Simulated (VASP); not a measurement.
# Nb in VASP: a series of runs

Nb is run at these levels: PBEsol; tasks: single point.

All numbers are computed with VASP 6.6.1; they aren't measurements. Logs are shortened: lines on timing, memory, paths and dates and some standing lists are left out, and cuts for length are marked.

### 1 The cell of the first run

The cell holds a slab with vacuum, 3 atoms: a = 3.214 Å, b = 3.214 Å, c = 30.400 Å, α = 90.00°, β = 90.00°, γ = 90.00°.

### 2 Single point, PBEsol

INCAR

```
  PREC = Accurate
  ENCUT = 520
  EDIFF = 1E-7
  ISMEAR = 0
  SIGMA = 0.1
  LREAL = False
  LASPH = True
  NELM = 60
  ALGO = Normal
  ISIF = 2
  LWAVE = False
  LCHARG = True
  LDIPOL = True
  IDIPOL = 3
  DIPOL = 0.5 0.5 0.235
  GGA = PS
  LELF = True
  LVHAR = True
  LVACPOTAV = True
  NBANDS = 26
```

KPOINTS

```
regular mesh
0
Gamma
  10 10 1
```

POSCAR

```
Nb
1.0
    3.2141448267      0.0000000000      0.0000000000
    0.0000000000      3.2141448267      0.0000000000
    0.0000000000      0.0000000000     30.4000002640
Nb
3
Direct
    0.0000000000      0.0000000000      0.1870948679
    0.5000000000      0.5000000000      0.2351973664
    0.0000000000      0.0000000000      0.2832998649
```

Potentials or basis: VASP PAW PBE potentials, release 64 (Nb_sv).

Command:

```bash
> cat potpaw_PBE.64/Nb_sv/POTCAR > POTCAR
> mpirun -np 1 vasp_std > vasp.out
```

OUTCAR:

```text
PREC = Accurate
   ENCUT = 520
   EDIFF = 1E-7
   ISMEAR = 0
   LREAL = False
   LASPH = True
   NELM = 60
   ISIF = 2
   GGA = PS

 ion  position               nearest neighbor table
   1  0.000  0.000  0.187-   2 2.70   2 2.70   2 2.70   2 2.70   3 2.92
   2  0.500  0.500  0.235-   1 2.70   3 2.70   1 2.70   3 2.70   1 2.70   3 2.70   1 2.70   3 2.70

   3  0.000  0.000  0.283-   2 2.70   2 2.70   2 2.70   2 2.70   1 2.92

  LATTYP: Found a simple tetragonal cell.
 ALAT       =     3.2141448267
 C/A-ratio  =     9.4581924285

  Lattice vectors:

 A1 = (   3.2141448267,   0.0000000000,   0.0000000000)
 A2 = (   0.0000000000,   3.2141448267,   0.0000000000)
 A3 = (   0.0000000000,   0.0000000000,  30.4000002640)

Analysis of symmetry for initial positions (statically):
=====================================================================
 Subroutine PRICEL returns:
 Original cell was already a primitive cell.

 Routine SETGRP: Setting up the symmetry group for a
 simple tetragonal supercell.

 Subroutine GETGRP returns: Found 16 space group operations
 (whereof  8 operations were pure point group operations)
 out of a pool of 16 trial point group operations.

The static configuration has the point symmetry C_4v.
 The point group associated with its full space group is D_4h.

Analysis of symmetry for dynamics (positions and initial velocities):
=====================================================================
 Subroutine PRICEL returns:
 Original cell was already a primitive cell.

 Routine SETGRP: Setting up the symmetry group for a
 simple tetragonal supercell.

 Subroutine GETGRP returns: Found 16 space group operations
 (whereof  8 operations were pure point group operations)
 out of a pool of 16 trial point group operations.

The dynamic configuration has the point symmetry C_4v.
 The point group associated with its full space group is D_4h.

 Subroutine INISYM returns: Found 16 space group operations
 (whereof  8 operations are pure point group operations),
 and found     1 'primitive' translations

----------------------------------------------------------------------------------------

                                     Primitive cell

  volume of cell :     314.0541

  direct lattice vectors                    reciprocal lattice vectors
     3.214144827  0.000000000  0.000000000     0.311124748  0.000000000  0.000000000
     0.000000000  3.214144827  0.000000000     0.000000000  0.311124748  0.000000000
     0.000000000  0.000000000 30.400000264     0.000000000  0.000000000  0.032894737

  length of vectors
[... 89 lines left out ...]
   TEBEG  =    0.0;   TEEND  =   0.0 temperature during run
   PSTRESS=    0.0 pullay stress
   NELECT =      39.0000    total number of electrons
   NUPDOWN=      -1.0000    fix difference up-down
   EMIN   =  10.00;   EMAX   =-10.00  energy-range for DOS
   EFERMI =   0.00;   METHOD = LEGACY
   ISMEAR =     0;   SIGMA  =   0.10  broadening in eV -4-tet -1-fermi 0-gaus
   EFERMI_NEDOS =   21; number of points for ismear=-14 and -15
   IALGO  =     38    algorithm
   IMIX   =      4    mixing-type and parameters
     AMIX     =   0.40;   BMIX     =  1.00
     AMIX_MAG =   1.60;   BMIX_MAG =  1.00
  volume/ion in A,a.u.               =     104.68       706.45
  Fermi-wavevector in a.u.,A,eV,Ry     =   0.816761  1.543454  9.076422  0.667098
  Thomas-Fermi vector in A             =   1.927087
   LORBIT       =      0    0 simple, 1 ext, 2 COOP (PROOUT), +10 PAW based schemes
   GGA     = PS    functional components
   LHFCALC =     F    Hartree Fock is set to
   AEXX    =    0.0000 exact exchange contribution
   IVDW    =     0    specifies the selected vdW correction
   LEPSILON=     F    determine dielectric tensor
   LRPA    =     F    only Hartree local field effects (RPA)
 non-spin polarized calculation
 Gauss-broadening in eV      SIGMA  =   0.10
  energy-cutoff  :      520.00
  volume of cell :      314.05
 maximum number of plane-waves:      8533
 NGX is ok and might be reduce to    24
   NGX = 11   NGY = 11   NGZ =113

 dipolmoment           0.000000      0.000000     -0.000017 electrons x Angstroem

 number of electron      39.0000000 magnetization

 dipolmoment           0.000000      0.000000      0.000001 electrons x Angstroem

 Free energy of the ion-electron system (eV)
  ---------------------------------------------------
  ext. energy  EPLUGINS =         0.00000000
  ---------------------------------------------------
  free energy    TOTEN  =       -29.59129970 eV

  energy without entropy =      -29.58204065  energy(sigma->0) =      -29.58667017

 E-fermi :  -0.9975     XC(G=0):  -2.8090

 val. band max:       -0.9981581587   @ k =   0.2000   0.2000   0.0000
 cond. band min:      -0.9745432380   @ k =   0.1000   0.1000   0.0000
 fundamental gap:      0.0236149207
 Fermi energy:        -0.9975421271

 k-point     1 :       0.0000    0.0000    0.0000
  band No.  band energies     occupation
      1     -55.8985      2.00000
      2     -55.7686      2.00000
      3     -54.9739      2.00000
      4     -32.1874      2.00000
      5     -32.0599      2.00000
      6     -32.0599      2.00000
[... 598 lines left out ...]
     25       2.5500      0.00000
     26       2.5556      0.00000

------------------------ aborting loop because EDIFF is reached ----------------------------------------

 vacuum level on the upper side and lower side of the slab       (xc-potential included)        -0.132        -0.126

  FORCE on cell =-STRESS in cart. coord.  units (eV):
  Direction    XX          YY          ZZ          XY          YZ          ZX
  --------------------------------------------------------------------------------------
  -------------------------------------------------------------------------------------
  Total       -0.1054267     -0.1054267     -0.0887906      0.0000000      0.0000000     -0.0000000
  in kB       -0.5378443     -0.5378443     -0.4529739      0.0000000      0.0000000     -0.0000000
  external PRESSURE =      -0.5095542 kB  Pullay stress =       0.0000000 kB

 VOLUME and BASIS-vectors are now :
 -----------------------------------------------------------------------------
  energy-cutoff  :      520.00
  volume of cell :      314.05
      direct lattice vectors                 reciprocal lattice vectors
     3.214144827  0.000000000  0.000000000     0.311124748  0.000000000  0.000000000
     0.000000000  3.214144827  0.000000000     0.000000000  0.311124748  0.000000000
     0.000000000  0.000000000 30.400000264     0.000000000  0.000000000  0.032894737

 POSITION                                       TOTAL-FORCE (eV/Angst)
 -----------------------------------------------------------------------------------
      0.00000      0.00000      5.68768        -0.000000      0.000000      0.013028
      1.60707      1.60707      7.15000         0.000000      0.000000      0.000000
      0.00000      0.00000      8.61232         0.000000     -0.000000     -0.013028
 -----------------------------------------------------------------------------------
    total drift:                                0.000000      0.000000      0.000002

  FREE ENERGIE OF THE ION-ELECTRON SYSTEM (eV)
  ---------------------------------------------------
  free  energy   TOTEN  =       -29.5912996989 eV

  energy  without entropy=      -29.5820406484  energy(sigma->0) =      -29.58667017

 vacuum level on the upper side and lower side of the slab         2.672         2.672
```

OSZICAR:

```text
N       E                     dE             d eps       ncg     rms          rms(c)
DAV:   1     0.305794321081E+03    0.30579E+03   -0.21412E+04  1636   0.120E+03
DAV:   2     0.780372881913E+01   -0.29799E+03   -0.28999E+03  1480   0.416E+02
DAV:   3    -0.303680404968E+02   -0.38172E+02   -0.37661E+02  1886   0.950E+01
DAV:   4    -0.339166218910E+02   -0.35486E+01   -0.34949E+01  1764   0.305E+01
[... 18 lines left out ...]
DAV:  23    -0.295912982723E+02   -0.29024E-05   -0.78941E-08   944   0.131E-03    0.283E-04
DAV:  24    -0.295912992080E+02   -0.93575E-06   -0.24945E-08   972   0.716E-04    0.115E-04
DAV:  25    -0.295912995287E+02   -0.32064E-06   -0.82618E-09   866   0.596E-04    0.833E-05
DAV:  26    -0.295912996905E+02   -0.16185E-06   -0.51429E-09   858   0.393E-04    0.659E-05
DAV:  27    -0.295912996989E+02   -0.83555E-08   -0.86144E-10   706   0.302E-04
   1 F= -.29591300E+02 E0= -.29586670E+02  d E =-.925905E-02
```

stdout:

```text
POSCAR found type information on POSCAR Nb
 POSCAR found :  1 types and       3 ions
 scaLAPACK will be used
 -----------------------------------------------------------------------------
|                                                                             |
|                                                                             |
|     You enforced a specific xc type in the INCAR file but a different       |
|     I HOPE YOU KNOW WHAT YOU ARE DOING!                                     |
|                                                                             |
 -----------------------------------------------------------------------------

 LDA part: xc-table for (Slater+PW92), standard interpolation
 POSCAR, INCAR and KPOINTS ok, starting setup
 FFT: planning ... GRIDC
 FFT: planning ... GRID_SOFT
 FFT: planning ... GRID
 WAVECAR not read
 entering main loop
```

Wall time 2.8 min (1 thread of Intel Xeon 6975P-C (Granite Rapids), shared host); peak memory 0.4 GiB.

What came out:

| Property | Result |
| --- | --- |
| Free energy | -29.5913 eV |
| Largest force | 0.013 eV/Å |
| Band gap on the k mesh | zero (an odd number of electrons rules out a gap without spin polarisation) |
| Work function of the upper face | 3.67 eV |
| Work function of the lower face | 3.67 eV |

Forces in eV/Å, atoms in the order of the input:
```
Nb   0.000  0.000  0.013
Nb   0.000  0.000  0.000
Nb   0.000  0.000 -0.013
```

Caveat: the PAW data sets were made with another functional, which shifts forces and pressure a little.

### 3 Single point, PBEsol

INCAR

```
SYSTEM = Nb
PREC = Accurate ; ENCUT = 520
EDIFF = 1E-7 ; ISMEAR = 0
SIGMA = 0.1 ; LREAL = .False.
LASPH = .True. ; NELM = 80
ALGO = Normal ; ISIF = 2
LWAVE = .False. ; LCHARG = .False.
LDIPOL = .True. ; IDIPOL = 3
DIPOL = 0.5 0.5 0.235 ; GGA = PS
NBANDS = 26
```

KPOINTS

```
Automatic mesh
0
Gamma
  10 10 1
  0 0 0
```

POSCAR

```
Nb
1.0
    3.2135912958      0.0000000000      0.0000000000
    0.0000000000      3.2135912958      0.0000000000
    0.0000000000      0.0000000000     30.4000002640
Nb
3
Direct
    0.0000000000      0.0000000000      0.1870175389
    0.5000000000      0.5000000000      0.2351973664
    0.0000000000      0.0000000000      0.2833771939
```

Potentials or basis: VASP PAW PBE potentials, release 64 (Nb_sv).

Command:

```bash
> cat potpaw_PBE.64/Nb_sv/POTCAR > POTCAR
> mpirun -np 1 vasp_std > vasp.out
```

Run time: 2.3 min. Hardware: 1 thread of Intel Xeon 6975P-C (Granite Rapids), shared host; peak memory 0.4 GiB.

Results (log left out):

```
Free energy            : -29.5912 eV
Largest force          : 0.042 eV/Å
Band gap on the k mesh : zero (an odd number of electrons rules out a gap without spin polarisation)
```

Forces on the atoms (eV/Å):
```
Nb   0.000  0.000  0.042
Nb   0.000  0.000  0.000
Nb   0.000  0.000 -0.042
```

Levels at points of the mesh, in eV from the Fermi level:
```tsv
k point	band 17	band 18	band 19	band 20	band 21	band 22
(0.00, 0.00, 0.00)	-1.66	0.00	0.04	0.20	0.24	0.24
(0.50, 0.00, 0.00)	-1.57	-1.23	-0.87	-0.45	0.76	1.81
(0.50, 0.50, 0.00)	-1.55	-1.19	-1.19	1.62	1.62	2.20
```

Caveat: the PAW data sets were made with another functional, which shifts forces and pressure a little.
